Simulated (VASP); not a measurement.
Method: LDA (Ceperley-Alder, Perdew-Zunger) with spin-orbit coupling, VASP's LDA PAW potentials (set 64) (plane waves; VASP 6.6.1).

The input files of a VASP run:

POSCAR:
```
HfTc
1
    3.1954123409     0.0000000000    -0.0000000000
   -0.0000000000     3.1954123409     0.0000000000
    0.0000000000     0.0000000000     3.1954123409
Hf Tc
1 1
Direct
  0.0000000000   0.0000000000   0.0000000000
  0.5000000000   0.5000000000   0.5000000000
```

### KPOINTS_OPT
```
k-points along high-symmetry lines
8
Line-mode
Reciprocal
  0.000000   0.000000   0.000000 ! GAMMA
  0.000000   0.500000   0.000000 ! X

  0.000000   0.500000   0.000000 ! X
  0.500000   0.500000   0.000000 ! M

  0.500000   0.500000   0.000000 ! M
  0.000000   0.000000   0.000000 ! GAMMA

  0.000000   0.000000   0.000000 ! GAMMA
  0.500000   0.500000   0.500000 ! R

  0.500000   0.500000   0.500000 ! R
  0.000000   0.500000   0.000000 ! X

  0.500000   0.500000   0.500000 ! R
  0.500000   0.500000   0.000000 ! M
```

### INCAR
```
ALGO = Normal
EDIFF = 1E-6
ENCUT = 400
GGA_COMPAT = .FALSE.
ISMEAR = 0
LASPH = .TRUE.
LCHARG = .FALSE.
LMAXMIX = 6
LREAL = .FALSE.
LSORBIT = .TRUE.
LWAVE = .FALSE.
MAGMOM = 0 0 0 0 0 0
NELM = 100
PREC = Accurate
SIGMA = 0.05
SYSTEM = HfTc
```

KPOINTS:
```
Automatic
0
Gamma
  10 10 10
```

POTCAR, in this order: Hf_pv Tc_pv (LDA.64 set). Program: vasp_ncl.

Output of the run:

**OSZICAR**
```
       N       E                     dE             d eps       ncg     rms          rms(c)
DAV:   1     0.192892075878E+03    0.19289E+03   -0.11614E+04  3464   0.127E+03
DAV:   2    -0.176077389973E+02   -0.21050E+03   -0.20406E+03  3716   0.396E+02
DAV:   3    -0.249881485668E+02   -0.73804E+01   -0.71847E+01  4310   0.715E+01
DAV:   4    -0.251053722834E+02   -0.11722E+00   -0.11695E+00  3956   0.892E+00
DAV:   5    -0.251083659938E+02   -0.29937E-02   -0.29925E-02  4122   0.119E+00    0.728E+01
DAV:   6    -0.244744558886E+02    0.63391E+00   -0.20892E+00  3750   0.134E+01    0.364E+01
DAV:   7    -0.245356374511E+02   -0.61182E-01   -0.28013E+00  3766   0.112E+01    0.267E+01
DAV:   8    -0.242246282830E+02    0.31101E+00   -0.19449E+00  3812   0.119E+01    0.302E+00
DAV:   9    -0.241996599361E+02    0.24968E-01   -0.12326E-01  3990   0.300E+00    0.163E+00
DAV:  10    -0.241977475352E+02    0.19124E-02   -0.75976E-03  3810   0.815E-01    0.376E-01
DAV:  11    -0.241976563864E+02    0.91149E-04   -0.87598E-04  3912   0.197E-01    0.157E-01
DAV:  12    -0.241976511061E+02    0.52803E-05   -0.23152E-05  3952   0.369E-02    0.399E-02
DAV:  13    -0.241976516292E+02   -0.52311E-06   -0.38108E-06  3904   0.161E-02
   1 F= -.24197652E+02 E0= -.24196419E+02  d E =-.246557E-02  mag=     0.0000    -0.0000    -0.0000
       N       E                     dE             ncg
```

### OUTCAR
```
------------------------ aborting loop because EDIFF is reached ----------------------------------------
  FORCE on cell =-STRESS in cart. coord.  units (eV):
  Direction    XX          YY          ZZ          XY          YZ          ZX
  --------------------------------------------------------------------------------------
  Total       -0.0676684     -0.0676684     -0.0676684      0.0000000      0.0000000     -0.0000000
  in kB       -3.3228868     -3.3228868     -3.3228868      0.0000000      0.0000000     -0.0000000
  external PRESSURE =      -3.3228868 kB  Pullay stress =       0.0000000 kB
  volume of cell :       32.63
      direct lattice vectors                 reciprocal lattice vectors
     3.195412341  0.000000000  0.000000000     0.312948657  0.000000000  0.000000000
     0.000000000  3.195412341  0.000000000     0.000000000  0.312948657  0.000000000
     0.000000000  0.000000000  3.195412341     0.000000000  0.000000000  0.312948657
  FREE ENERGIE OF THE ION-ELECTRON SYSTEM (eV)
  ---------------------------------------------------
  free  energy   TOTEN  =       -24.1976516292 eV

  energy  without entropy=      -24.1951860588  energy(sigma->0) =      -24.19641884

 Ion:    1  E_soc:     -1.4162948

 Ion:    2  E_soc:     -0.2068065
```
(Selected blocks of OUTCAR.)

The structure comes from a computed database's HfTc entry (Pm-3m); how it stands against other phases isn't given here. It was relaxed first.
